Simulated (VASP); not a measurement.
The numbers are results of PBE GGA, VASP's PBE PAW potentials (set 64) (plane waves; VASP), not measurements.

VASP ran on this input.

**KPOINTS**
```
Automatic mesh
0
G
  1 1 1
```

INCAR:
```
ALGO = Fast
EDIFF = 1E-5
EDIFFG = -0.03
ENCUT = 400
GGA = PE
IBRION = 2
ISIF = 2
ISMEAR = 0
ISYM = 0
LASPH = .TRUE.
LCHARG = .FALSE.
LMAXMIX = 4
LREAL = Auto
LWAVE = .FALSE.
NELECT = 254.0
NELM = 100
NELMIN = 4
NSW = 60
PREC = Normal
SIGMA = 0.05
SYSTEM = TiC32Si31
```

POSCAR:
```
TiC32Si31
1
    8.7583314356     0.0000000000     0.0000000000
    0.0000000000     8.7583314356    -0.0000000000
   -0.0000000000    -0.0000000000     8.7583314356
Si C Ti
31 32 1
Direct
  0.5000000000   0.0000000000   0.0000000000
  0.7500000000   0.2500000000   0.0000000000
  0.7500000000   0.0000000000   0.2500000000
  0.0000000000   0.0000000000   0.0000000000
  0.2500000000   0.2500000000   0.0000000000
  0.5000000000   0.5000000000   0.0000000000
  0.7500000000   0.7500000000   0.0000000000
  0.2500000000   0.0000000000   0.2500000000
  0.4972140000   0.2450620000   0.2548990000
  0.7487510000   0.4986100000   0.2517380000
  0.5000000000   0.0000000000   0.5000000000
  0.7530920000   0.2478430000   0.5054840000
  0.7500000000   0.0000000000   0.7500000000
  0.0000000000   0.5000000000   0.0000000000
  0.2500000000   0.7500000000   0.0000000000
  0.0000000000   0.2500000000   0.2500000000
  0.2464360000   0.5025720000   0.2513470000
  0.5009670000   0.7511950000   0.2477850000
  0.0000000000   0.0000000000   0.5000000000
  0.2545540000   0.2490840000   0.5005970000
  0.7447520000   0.7480670000   0.4992490000
  0.2500000000   0.0000000000   0.7500000000
  0.5021120000   0.2451930000   0.7500710000
  0.7464540000   0.5041320000   0.7494630000
  0.0000000000   0.7500000000   0.2500000000
  0.0000000000   0.5000000000   0.5000000000
  0.2521130000   0.7545600000   0.4980220000
  0.0000000000   0.2500000000   0.7500000000
  0.2551530000   0.4964200000   0.7552300000
  0.5040860000   0.7488860000   0.7549700000
  0.0000000000   0.7500000000   0.7500000000
  0.6250000000   0.1250000000   0.1250000000
  0.8750000000   0.3750000000   0.1250000000
  0.8750000000   0.1250000000   0.3750000000
  0.1250000000   0.1250000000   0.1250000000
  0.3750000000   0.3750000000   0.1250000000
  0.6250000000   0.6250000000   0.1250000000
  0.8750000000   0.8750000000   0.1250000000
  0.3750000000   0.1250000000   0.3750000000
  0.6255350000   0.3803590000   0.3795560000
  0.8750000000   0.6250000000   0.3750000000
  0.6250000000   0.1250000000   0.6250000000
  0.8750000000   0.3750000000   0.6250000000
  0.8750000000   0.1250000000   0.8750000000
  0.1250000000   0.6250000000   0.1250000000
  0.3750000000   0.8750000000   0.1250000000
  0.1250000000   0.3750000000   0.3750000000
  0.3762130000   0.6271890000   0.3754630000
  0.6250000000   0.8750000000   0.3750000000
  0.1250000000   0.1250000000   0.6250000000
  0.3763920000   0.3803710000   0.6268990000
  0.6222710000   0.6203040000   0.6269940000
  0.8750000000   0.8750000000   0.6250000000
  0.3750000000   0.1250000000   0.8750000000
  0.6250000000   0.3750000000   0.8750000000
  0.8750000000   0.6250000000   0.8750000000
  0.1250000000   0.8750000000   0.3750000000
  0.1250000000   0.6250000000   0.6250000000
  0.3750000000   0.8750000000   0.6250000000
  0.1250000000   0.3750000000   0.8750000000
  0.3750000000   0.6250000000   0.8750000000
  0.6250000000   0.8750000000   0.8750000000
  0.1250000000   0.8750000000   0.8750000000
  0.4993910000   0.4968400000   0.5044230000
```

POTCAR, in this order: Si C Ti (PBE.64 set). Program: vasp_gam.

The cell is charged, with a uniform compensating background. The supercell is sampled at Γ alone, which is coarse: total energies, pressure and levels can be off, energies of defects by several tenths of an eV.

Question: What does the run give for the energy per atom (σ→0)?

Answer: 
| Quantity | Value |
|---|---|
| energy per atom (σ→0) | -7.741 eV/atom |

### OSZICAR
```
...
RMM:   4    -0.495418311756E+03   -0.18791E-05   -0.22848E-05   204   0.119E-02
  15 F= -.49541831E+03 E0= -.49539416E+03  d E =-.103157E-02
       N       E                     dE             d eps       ncg     rms          rms(c)
DAV:   1    -0.495418839255E+03   -0.52938E-03   -0.57386E-02   336   0.632E-01    0.112E-01
RMM:   2    -0.495418753713E+03    0.85542E-04   -0.11014E-03   320   0.861E-02    0.518E-02
RMM:   3    -0.495418719388E+03    0.34324E-04   -0.26588E-04   321   0.402E-02    0.197E-02
RMM:   4    -0.495418720918E+03   -0.15293E-05   -0.69680E-05   289   0.207E-02
  16 F= -.49541872E+03 E0= -.49539667E+03  d E =-.409162E-03
```

The cell is a supercell with a defect, built from SiC (zinc blende): Ti_Si, charge +2. The two missing electrons come from the top of the valence band, where three close levels end partly filled, so the run doesn't show a localised +2 state of the defect. The run is not spin-polarised, so no state with unpaired spins was tried.
